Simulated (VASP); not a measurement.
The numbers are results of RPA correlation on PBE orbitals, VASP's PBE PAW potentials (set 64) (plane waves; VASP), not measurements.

VASP input:

**POSCAR**
```
Si
1.0
  0.0000000000   2.7155000000   2.7155000000
  2.7155000000   0.0000000000   2.7155000000
  2.7155000000   2.7155000000   0.0000000000
Si
2
direct
  0.0000000000   0.0000000000   0.0000000000
  0.2500000000   0.2500000000   0.2500000000
```

INCAR:
```
SYSTEM = Si
PREC = Normal
ENCUT = 350
ALGO = ACFDT
LREAL = .FALSE.
LASPH = .TRUE.
ISMEAR = 0
SIGMA = 0.01
GGA = PE
LWAVE = .FALSE.
LCHARG = .FALSE.
NBANDS = 609
NOMEGA = 12
ENCUTGW = 220
```

**KPOINTS**
```
Automatic mesh
0
Gamma
4 4 4
0 0 0
```

POTCAR, in this order: Si_GW (PBE.64 set). Program: vasp_std. Read from the step before: WAVECAR, WAVEDER.

Q: What will the output report for the number of irreducible k-points (NKPTS), number of space-group operations, FFT grid (NGX, NGY, NGZ)?

A: 
```
Quantity                                       Value
--------------------------------------  ------------
number of irreducible k-points (NKPTS)             8
number of space-group operations                  48
FFT grid (NGX, NGY, NGZ)                18 × 18 × 18
```

The compound is Si in the diamond structure. The cell was not relaxed at this level. The k-mesh is coarse (spacing up to 0.50 per Å, 2π included), so an RPA energy from this run may not be converged in it.
